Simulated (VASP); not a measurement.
Input for VASP

### INCAR
```
SYSTEM = In
PREC = Accurate
ENCUT = 400
EDIFF = 1E-6
NELM = 100
ALGO = Normal
LREAL = .FALSE.
LASPH = .TRUE.
ISMEAR = 1
SIGMA = 0.1
GGA = PE
LMAXMIX = 4
LWAVE = .FALSE.
LCHARG = .FALSE.
ISIF = 2
```

**POSCAR**
```
In
1
   -1.6574912165     1.6574897173     2.5245426887
    1.6574857589    -1.6575036132     2.5245192148
    1.6574680942     1.6575088144    -2.5245483565
In
1
Direct
  0.0000000000   0.0000000000   0.0000000000
```

### KPOINTS
```
Automatic mesh
0
Gamma
12 12 12
0 0 0
```

POTCAR, in this order: In_d (PBE.64 set). Program: vasp_std.

**Question.** One choice in this input is risky. Which, and does it do harm here?

**Answer.** The risk: the lattice vectors carry noise near SYMPREC. Here it hardly changes the results but costs symmetry: the run (PBE GGA, plane waves, VASP's PBE PAW potentials (set 64)) converges to nearly the same energy and pressure as with clean lattice vectors, but VASP takes the cell for orthorhombic and finds 8 symmetry operations instead of 16, so it needs 280 irreducible k-points instead of 163.
File OSZICAR:
```
       N       E                     dE             d eps       ncg     rms          rms(c)
DAV:   1     0.644845971316E+02    0.64485E+02   -0.56197E+03  5644   0.133E+03
DAV:   2    -0.256301506038E-01   -0.64510E+02   -0.63641E+02  5696   0.265E+02
DAV:   3    -0.252472970509E+01   -0.24991E+01   -0.24885E+01  6546   0.614E+01
DAV:   4    -0.258042503719E+01   -0.55695E-01   -0.55679E-01  7090   0.914E+00
DAV:   5    -0.258284450613E+01   -0.24195E-02   -0.24194E-02  6878   0.154E+00    0.201E+00
DAV:   6    -0.256333601059E+01    0.19508E-01   -0.39305E-02  6406   0.427E+00    0.101E+00
DAV:   7    -0.255971282925E+01    0.36232E-02   -0.12666E-02  6532   0.224E+00    0.233E-01
DAV:   8    -0.255951746477E+01    0.19536E-03   -0.71567E-04  6634   0.533E-01    0.294E-02
DAV:   9    -0.255952421832E+01   -0.67535E-05   -0.13908E-05  7570   0.529E-02    0.122E-02
DAV:  10    -0.255952487442E+01   -0.65610E-06   -0.94645E-07  3946   0.118E-02
   1 F= -.25595249E+01 E0= -.25596058E+01  d E =0.242688E-03
```

The compound is In in the bct structure. The cell was not relaxed at this level.
